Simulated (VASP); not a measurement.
Here is the system:

```
MnSb
1.0
    2.06500    -3.57668     0.00000
    2.06500     3.57668     0.00000
    0.00000     0.00000     5.79000
Mn Sb
2 2
Direct
  0.00000   0.00000   0.50000
  0.00000   0.00000   0.00000
  0.33333   0.66667   0.25000
  0.66667   0.33333   0.75000
```
Starting moments (μB, in the order of the record's atoms Mn Mn Sb Sb): 3.6 3.6 0.0 0.0.

Calculation: PBE GGA, VASP's PBE PAW potentials (set 64) (plane waves; VASP 6.6.1). Numerical set-up: 250 eV cut-off, 8×8×5 Γ-centred mesh, first-order Methfessel-Paxton smearing of 0.10 eV, potentials Mn_pv Sb.

At this cut-off the stress carries a Pulay error, which pulls relaxed volumes low. The moments were started parallel, and other spin orders were not tried in this run.

Q: Give the stress tensor in GPa (positive for a compressed cell).

A: 
```
-10.06    0.00    0.00
  0.00  -10.06    0.00
  0.00    0.00  -11.89
```
The pressure is its mean diagonal, -10.67 GPa.

The compound is MnSb in the NiAs type structure. The cell was not relaxed at this level. The run is one of a series of settings (ENCUT = 250 against the base run), some of them coarse on purpose.
